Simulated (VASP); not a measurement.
Data:

```yaml
crystal:
  lattice:
    - [0.00000, 3.22640, 3.22640]
    - [3.22640, 0.00000, 3.22640]
    - [3.22640, 3.22640, 0.00000]
  atoms:
    - { symbol: Zr, position: [0.00000, 0.00000, 0.00000] }
    - { symbol: Sb, position: [0.25000, 0.25000, 0.25000] }
```

The numbers are results of PBEsol GGA, VASP's PBE PAW potentials (set 64) (plane waves; VASP 6.6.1), not measurements. Numerical set-up: 400 eV cut-off, 11×11×11 Γ-centred mesh, tetrahedra with Blöchl corrections, potentials Zr_sv Sb.

Unless said otherwise, spin-orbit coupling is left out, though it shifts the bands of the heavy elements here.

Question: Tabulate the total density of states (states/eV per cell) against energy (eV; zero at the valence-band maximum or, without a gap, the Fermi level), up to 1.54 eV.

Answer: 
```csv
E (eV),DOS (states/eV)
-9.91,0.21
-9.69,0.63
-9.47,1.15
-9.26,2.57
-9.04,4.44
-8.82,0.00
-8.60,0.00
-8.38,0.00
-8.06,0.00
-7.84,0.00
-7.62,0.00
-7.40,0.00
-7.18,0.00
-6.97,0.00
-6.75,0.00
-6.53,0.00
-6.31,0.00
-6.09,0.00
-5.88,0.00
-5.66,0.00
-5.44,0.00
-5.22,0.00
-5.00,0.00
-4.68,0.00
-4.46,0.00
-4.24,0.00
-4.02,0.00
-3.81,0.58
-3.59,2.27
-3.37,4.45
-3.15,1.34
-2.93,0.56
-2.71,1.76
-2.50,3.36
-2.28,4.84
-2.06,3.91
-1.84,2.88
-1.51,0.00
-1.30,0.00
-1.08,0.00
-0.86,0.00
-0.64,0.44
-0.42,1.70
-0.21,1.60
0.01,1.82
0.23,2.60
0.45,3.08
0.67,5.89
0.88,5.07
1.10,2.53
1.32,0.56
1.54,0.71
```
The table stops at 1.54 eV because the run held only 12 bands, too few to give the full density of states higher up. Within 2 eV below the Fermi level the largest weight inside VASP's projection spheres is Zr d, then Sb p.

The structure was generated: ZrSb was put into the zinc blende type (F-43m), which need not be its known phase. It was relaxed first, which changed the volume by -30 %. The electron count is odd and the run is not spin-polarised, which forces a metal.
